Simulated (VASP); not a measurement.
A convergence study with VASP on Ru (hcp): a few settings are varied, all else stays as given below, so the limit is that of these other settings. The cell's lengths are 1 % over those of the tabulated start and one atom is moved, so it is off equilibrium.

```
CELL_PARAMETERS angstrom
      1.36855    -2.37040     0.00000
      1.36855     2.37040     0.00000
      0.00000     0.00000     4.32280
ATOMIC_POSITIONS crystal
  Ru 0.33333 0.66667 0.25000
  Ru 0.68881 0.35547 0.75000
```

These are PBEsol GGA, VASP's PBE PAW potentials (set 64) (plane waves; VASP) values and carry that method's errors. The last row used: ADDGRID = .TRUE., 500 eV cut-off, 17×17×10 Γ-centred mesh, first-order Methfessel-Paxton smearing of 0.10 eV, potentials Ru_pv.

```tsv
setting	E (eV/atom)	pressure (GPa)	largest force (eV/Å)	plane waves
ADDGRID = unset, ENCUT = 200, PREC = Low	-9.7488	-113.26	0.328	190
ADDGRID = unset, ENCUT = 200, PREC = Normal	?	?	?	190
ADDGRID = .TRUE., ENCUT = 200, PREC = Normal	-9.7493	-113.23	0.331	190
ADDGRID = .TRUE., ENCUT = 200, PREC = Accurate	-9.7573	-113.11	0.331	190
ADDGRID = unset, ENCUT = 300, PREC = Low	-10.1377	-16.50	0.362	343
ADDGRID = unset, ENCUT = 300, PREC = Normal	-10.1382	-16.49	0.364	343
ADDGRID = .TRUE., ENCUT = 300, PREC = Normal	-10.1382	?	0.364	343
ADDGRID = .TRUE., ENCUT = 300, PREC = Accurate	-10.1381	-16.45	0.364	343
ADDGRID = unset, ENCUT = 400, PREC = Low	-10.1251	-16.53	0.361	537
ADDGRID = unset, ENCUT = 400, PREC = Normal	-10.1256	-16.51	0.364	537
ADDGRID = .TRUE., ENCUT = 400, PREC = Normal	-10.1256	-16.51	0.364	537
ADDGRID = .TRUE., ENCUT = 400, PREC = Accurate	-10.1255	-16.51	0.364	537
ADDGRID = unset, ENCUT = 500, PREC = Low	-10.1250	-15.76	0.361	732
ADDGRID = unset, ENCUT = 500, PREC = Normal	-10.1256	-15.71	0.364	732
ADDGRID = .TRUE., ENCUT = 500, PREC = Normal	-10.1256	-15.71	0.364	732
ADDGRID = .TRUE., ENCUT = 500, PREC = Accurate	-10.1256	-15.71	0.364	732
```

Q: Fill in the missing entries.

A: 
- ADDGRID = .TRUE., ENCUT = 300, PREC = Normal, pressure (GPa): -16.48
- ADDGRID = unset, ENCUT = 200, PREC = Normal, E (eV/atom): -9.7492
- ADDGRID = unset, ENCUT = 200, PREC = Normal, pressure (GPa): -113.25
- ADDGRID = unset, ENCUT = 200, PREC = Normal, largest force (eV/Å): 0.330

Left out are rungs that failed or repeat a setting and relaxations that didn't move; long series are thinned to 24 rows.

The compound is Ru in the hcp structure. The cell was not relaxed at this level, it is distorted from the ideal structure.
